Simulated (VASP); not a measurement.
```yaml
crystal:
  lattice:
    - [0.00000, 2.75840, 2.75840]
    - [2.75840, 0.00000, 2.75840]
    - [2.75840, 2.75840, 0.00000]
  atoms:
    - { symbol: Ca, position: [0.00000, 0.00000, 0.00000] }
    - { symbol: F, position: [0.25000, 0.25000, 0.25000] }
    - { symbol: F, position: [0.75000, 0.75000, 0.75000] }
```

These are PBE GGA, VASP's PBE PAW potentials (set 64) (plane waves; VASP) values and carry that method's errors. Run with 600 eV cut-off, 8×8×8 Γ-centred mesh, Gaussian smearing of 0.050 eV, potentials Ca_sv F.

Each row applies one change to this cell, which was relaxed at other settings and keeps the small stress of the first row; at a fixed cut-off the stress holds a Pulay part, so it need not integrate to ΔE exactly. Stress is in GPa, positive when the cell is compressed; gaps are those on the k-mesh, and 0.00 means metallic.

| change | ΔE (meV/atom) | σxx | σyy | σzz | largest shear component, with its sign (GPa) | largest force (eV/Å) | gap (eV) |
|---|---|---|---|---|---|---|---|
| none | 0.0 | -0.15 | -0.15 | -0.15 | 0.00 | 0.000 | 7.10 |
| isotropic strain of +0.5 % | 0.4 | -1.28 | -1.28 | -1.28 | 0.00 | 0.000 | 7.02 |
| uniaxial strain of -1.0 % along y | 0.9 | 0.27 | 1.42 | 0.27 | 0.00 | 0.000 | 7.12 |
| atom 3 (F) moved by -0.150 Å along y | 16.1 | 0.26 | 0.73 | 0.26 | -1.25 | 0.651 | 7.04 |
| shear strain γ_xz = -1.5 % with the ions relaxed | 0.3 | -0.14 | -0.14 | -0.14 | 0.44 | 0.001 | 7.10 |
| atom 2 (F) moved by 0.025 Å along x | 0.4 | -0.13 | -0.14 | -0.14 | -0.20 | 0.107 | 7.10 |
| biaxial strain of +2.0 % in the xy plane | 5.5 | -3.70 | -3.70 | -1.55 | 0.00 | 0.000 | 6.80 |
| atom 1 (Ca) moved by 0.100 Å along z | 6.5 | 0.28 | 0.28 | 0.11 | 0.00 | 0.392 | 7.09 |
| atom 1 (Ca) moved by 0.025 Å along z | 0.4 | -0.12 | -0.12 | -0.13 | 0.00 | 0.098 | 7.10 |

Failed runs are left out, and for metals the shear rows, which the mesh's noise covers.

The compound is CaF2 in the fluorite structure.
